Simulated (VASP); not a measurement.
Computed with PBE GGA, VASP's PBE PAW potentials (set 64) (plane waves; VASP 6.6.1). For the first row: Settings: 520 eV cut-off, 7×7×7 Γ-centred mesh, Gaussian smearing of 0.050 eV, potentials Cd Te.

| system | energy (eV/atom) |
|---|---|
| CdTe (zinc blende) | -2.4054 |
| Cd atom | -0.0143 |
| Te atom | -0.7238 |

Atoms are spin-polarised in a large box without symmetry, with the spin fixed by Hund's rule, and may not be in the lowest state of each functional; no zero-point energy is added.  Spin-orbit coupling is left out, which shifts such energies by up to tenths of an eV for the heavy elements here.

Problem. What is the cohesive energy per atom of CdTe?

Solution. The references average (1×(-0.0143) + 1×(-0.7238))/2 = -0.3690 eV, so the cohesive energy is -0.3690 − (-2.4054) = 2.036 eV/atom.
